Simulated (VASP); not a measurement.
Output of a VASP run:

OSZICAR:
```
       N       E                     dE             d eps       ncg     rms          rms(c)
DAV:   1     0.201843339412E+03    0.20184E+03   -0.11387E+04  1376   0.140E+03
DAV:   2     0.242410363424E+01   -0.19942E+03   -0.19784E+03  1536   0.349E+02
DAV:   3    -0.198372055533E+02   -0.22261E+02   -0.21646E+02  2280   0.105E+02
DAV:   4    -0.205129882507E+02   -0.67578E+00   -0.67554E+00  1752   0.191E+01
DAV:   5    -0.205481462560E+02   -0.35158E-01   -0.35155E-01  2224   0.332E+00    0.123E+01
DAV:   6    -0.189730192935E+02    0.15751E+01   -0.49633E+01  1912   0.493E+01    0.128E+01
DAV:   7    -0.176356601694E+02    0.13374E+01   -0.36524E+01  1952   0.380E+01    0.526E+00
DAV:   8    -0.172844494720E+02    0.35121E+00   -0.55154E+00  1728   0.170E+01    0.238E+00
DAV:   9    -0.172203416732E+02    0.64108E-01   -0.44026E-01  1728   0.495E+00    0.731E-01
DAV:  10    -0.172187426023E+02    0.15991E-02   -0.65916E-02  1880   0.172E+00    0.223E-01
DAV:  11    -0.172195573031E+02   -0.81470E-03   -0.20280E-02  1832   0.984E-01    0.229E-01
DAV:  12    -0.172186211880E+02    0.93612E-03   -0.47146E-03  1848   0.462E-01    0.599E-02
DAV:  13    -0.172185771844E+02    0.44004E-04   -0.32453E-04  1872   0.115E-01    0.233E-02
DAV:  14    -0.172185712926E+02    0.58918E-05   -0.16029E-04  1920   0.759E-02    0.110E-02
DAV:  15    -0.172185711808E+02    0.11177E-06   -0.85243E-06  1416   0.271E-02
   1 F= -.17218571E+02 E0= -.17218257E+02  d E =-.172186E+02
```

File OUTCAR:
```
------------------------ aborting loop because EDIFF is reached ----------------------------------------
  FORCE on cell =-STRESS in cart. coord.  units (eV):
  Direction    XX          YY          ZZ          XY          YZ          ZX
  --------------------------------------------------------------------------------------
  Total        0.0548474      0.0548475      0.0311217      0.0000000     -0.0000000     -0.0000000
  in kB        1.0272678      1.0272678      0.5828956      0.0000000     -0.0000000     -0.0000000
  external PRESSURE =       0.8791437 kB  Pullay stress =       0.0000000 kB
  volume of cell :       85.54
      direct lattice vectors                 reciprocal lattice vectors
     1.791027843 -3.102151296  0.000000000     0.279169306 -0.161178470  0.000000000
     1.791027843  3.102151296  0.000000000     0.279169306  0.161178470  0.000000000
     0.000000000  0.000000000  7.698179589     0.000000000  0.000000000  0.129900841
  FREE ENERGIE OF THE ION-ELECTRON SYSTEM (eV)
  ---------------------------------------------------
  free  energy   TOTEN  =       -17.2185711808 eV

  energy  without entropy=      -17.2176283999  energy(sigma->0) =      -17.21825692

 reached required accuracy - stopping structural energy minimisation
```
(Selected blocks of OUTCAR.)

POSCAR:
```
TiSe2
1
    1.7910278435    -3.1021512958    -0.0000000000
    1.7910278435     3.1021512958     0.0000000000
    0.0000000000    -0.0000000000     7.6981795888
Ti Se
1 2
Direct
  0.0000000000   0.0000000000   0.0000000000
  0.3333330000   0.6666670000   0.2016253677
  0.6666670000   0.3333330000   0.7983746323
```

Q: Write an INCAR and KPOINTS that could have produced this output.

A: Several could match; the one computed here: the input of the run itself, RPBE GGA, plane waves, VASP's PBE PAW potentials (set 64).

KPOINTS:
```
kpoints
0
Gamma
 9 9 4
0 0 0
```

INCAR:
```
LREAL  =  .FALSE.   ! projection in real space or not
LMAXMIX  =  4   ! l cut-off of mixed one-centre charges
ISMEAR  =  1   ! Methfessel-Paxton
EDIFF  =  1E-6
NELM  =  100
PREC  =  Accurate
LCHARG  =  .FALSE.
SYSTEM  =  TiSe2
ALGO  =  Normal   ! blocked Davidson
SIGMA  =  0.1   ! width (eV)
GGA  =  RP   ! RPBE
ENCUT  =  520   ! plane-wave cut-off (eV)
LASPH  =  .TRUE.   ! aspherical one-centre terms
NSW  =  60
ISIF  =  3   ! ions, shape and volume
IBRION  =  2
EDIFFG  =  -0.02
LWAVE  =  .FALSE.
```

POTCAR, in this order: Ti_sv Se (PBE.64 set). Program: vasp_std.

Without a dispersion term in the relaxation, distances and binding between the weakly bound layers, chains or molecules are unreliable, and so is what depends on them.

The compound is TiSe2 in the 1T layered structure. It was relaxed first, which changed the volume by +31 %. The start is the result of an earlier pass.
